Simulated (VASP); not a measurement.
Calculation: LDA (Ceperley-Alder, Perdew-Zunger), VASP's LDA PAW potentials (set 64) (plane waves; VASP).

VASP ran on this input.

POSCAR:
```
SnO2
1
    4.5182438257    -0.0000000000     0.0000000000
   -0.0000000000     4.5182438257     0.0000000000
    0.0000000000     0.0000000000     3.1279979001
Sn O
2 4
Direct
  0.0000000000   0.0000000000   0.0000000000
  0.5000000000   0.5000000000   0.5000000000
  0.3052054768   0.3052054768   0.0000000000
  0.8052054768   0.1947945232   0.5000000000
  0.1947945232   0.8052054768   0.5000000000
  0.6947945232   0.6947945232   0.0000000000
```

**INCAR**
```
# general
SYSTEM  = SnO2
PREC    = Accurate
ENCUT   = 620
LREAL   = .FALSE.
LASPH   = .TRUE.

# electronic loop
EDIFF   = 1E-6
NELM    = 100
ALGO    = Normal
LMAXMIX = 4

# smearing
ISMEAR  = 0
SIGMA   = 0.05

# ions
IBRION  = 2
NSW     = 40
ISIF    = 3
EDIFFG  = -0.02
PSTRESS = 300

# output
LWAVE   = .FALSE.
LCHARG  = .FALSE.
```

KPOINTS:
```
Regular mesh
0
Gamma
 5 5 7
```

POTCAR, in this order: Sn_d O (LDA.64 set). Program: vasp_std.

Output

### OSZICAR
```
       N       E                     dE             d eps       ncg     rms          rms(c)
DAV:   1     0.695877848411E+03    0.69588E+03   -0.29411E+04  1641   0.304E+03
DAV:   2     0.595947234359E+02   -0.63628E+03   -0.61175E+03  1646   0.756E+02
DAV:   3    -0.426717076990E+02   -0.10227E+03   -0.10045E+03  1670   0.243E+02
DAV:   4    -0.480986503654E+02   -0.54269E+01   -0.53999E+01  1783   0.602E+01
DAV:   5    -0.482507930494E+02   -0.15214E+00   -0.15203E+00  1841   0.105E+01    0.173E+01
DAV:   6    -0.416961493341E+02    0.65546E+01   -0.23939E+01  2422   0.724E+01    0.679E+00
DAV:   7    -0.417292803310E+02   -0.33131E-01   -0.22367E+00  1663   0.924E+00    0.353E+00
DAV:   8    -0.416517481045E+02    0.77532E-01   -0.26372E-01  2137   0.684E+00    0.699E-01
DAV:   9    -0.416373903945E+02    0.14358E-01   -0.70623E-02  2370   0.468E+00    0.175E-01
DAV:  10    -0.416375026188E+02   -0.11222E-03   -0.43162E-03  1687   0.504E-01    0.734E-02
DAV:  11    -0.416374975536E+02    0.50652E-05   -0.22537E-04  2216   0.127E-01    0.251E-02
DAV:  12    -0.416374942674E+02    0.32862E-05   -0.17894E-05  1905   0.995E-02    0.856E-03
DAV:  13    -0.416374929342E+02    0.13332E-05   -0.10098E-05  1957   0.495E-02    0.273E-03
DAV:  14    -0.416374929225E+02    0.11753E-07   -0.93151E-07  1052   0.158E-02
   1 F= -.29680652E+02 E0= -.29680652E+02  d E =-.296807E+02
```

OUTCAR:
```
------------------------ aborting loop because EDIFF is reached ----------------------------------------
  FORCE on cell =-STRESS in cart. coord.  units (eV):
  Direction    XX          YY          ZZ          XY          YZ          ZX
  --------------------------------------------------------------------------------------
  Total       11.9814571     11.9814571     12.0382633      0.0000000      0.0000000      0.0000000
  in kB      300.6176244    300.6176244    302.0429057      0.0000000      0.0000000      0.0000000
  external PRESSURE =       1.0927182 kB  Pullay stress =     300.0000000 kB
  volume of cell :       63.86
      direct lattice vectors                 reciprocal lattice vectors
     4.518243826  0.000000000  0.000000000     0.221324930  0.000000000  0.000000000
     0.000000000  4.518243826  0.000000000     0.000000000  0.221324930  0.000000000
     0.000000000  0.000000000  3.127997900     0.000000000  0.000000000  0.319693309
 POSITION                                       TOTAL-FORCE (eV/Angst)
 -----------------------------------------------------------------------------------
      0.00000      0.00000      0.00000         0.000000      0.000000      0.000000
      2.25912      2.25912      1.56400         0.000000      0.000000      0.000000
      1.37899      1.37899      0.00000         0.011321      0.011321      0.000000
      3.63811      0.88013      1.56400         0.011321     -0.011321     -0.000000
      0.88013      3.63811      1.56400        -0.011321      0.011321      0.000000
      3.13925      3.13925      0.00000        -0.011321     -0.011321     -0.000000
 -----------------------------------------------------------------------------------
    total drift:                               -0.000000     -0.000000     -0.000000
  FREE ENERGIE OF THE ION-ELECTRON SYSTEM (eV)
  ---------------------------------------------------
  free  energy   TOTEN  =       -41.6374929225 eV

  energy  without entropy=      -41.6374929225  energy(sigma->0) =      -41.63749292
  enthalpy is  TOTEN    =       -29.6806519602 eV   P V=       11.9568409623

 reached required accuracy - stopping structural energy minimisation
```
(Selected blocks of OUTCAR.)

The compound is SnO2 in the rutile structure. It was relaxed first under an external pressure of 30 GPa. Symmetry holds it in the rutile structure here, though at this pressure SnO2 is no longer stable as rutile and goes over to other, denser phases.
